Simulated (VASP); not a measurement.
VASP runs on Ga (space group Cmce) share one base input (PBE GGA, plane waves, VASP's PBE PAW potentials (set 64)) and change the settings named in each case.

### POSCAR
```
Ga
1
    2.1925350000    -3.7587210000     0.0000000000
    2.1925350000     3.7587210000     0.0000000000
    0.0000000000     0.0000000000     4.5072120000
Ga
4
Direct
  0.6557000000   0.3443000000   0.4154000000
  0.3443000000   0.6557000000   0.5846000000
  0.8443000000   0.1557000000   0.9154000000
  0.1557000000   0.8443000000   0.0846000000
```

**KPOINTS**
```
Automatic mesh
0
Gamma
7 7 6
0 0 0
```

**INCAR**
```
SYSTEM = Ga
PREC = Accurate
ENCUT = 300
EDIFF = 1E-6
NELM = 100
ALGO = Normal
LREAL = .FALSE.
LASPH = .TRUE.
ISMEAR = 0
SIGMA = 0.272
GGA = PE
LMAXMIX = 4
LWAVE = .FALSE.
LCHARG = .FALSE.
ISIF = 2
```

POTCAR, in this order: Ga_d (PBE.64 set). Program: vasp_std.

Problem. The input is changed, and against the base run the pressure rises by 0.08 GPa; the largest force rises by 0.001 eV/Å. What was changed between the two runs?
A) GGA_COMPAT = .FALSE., LNONCOLLINEAR = .TRUE., LSORBIT = .TRUE., MAGMOM = 0.0 0.0 0.0 0.0 0.0 0.0 0.0 0.0 0.0 0.0 0.0 0.0, program vasp_ncl
B) GGA removed, POTCAR Ga_d (LDA.64 set)
C) KPOINTS 4×4×3 Γ-centred mesh

Solution. A, GGA_COMPAT = .FALSE., LNONCOLLINEAR = .TRUE., LSORBIT = .TRUE., MAGMOM = 0.0 0.0 0.0 0.0 0.0 0.0 0.0 0.0 0.0 0.0 0.0 0.0, program vasp_ncl

At this cut-off the stress carries a Pulay error, which pulls relaxed volumes low.

The structure comes from a computed database's Ga entry; how it stands against other phases isn't given here. The cell was not relaxed at this level, and it may have been scaled.
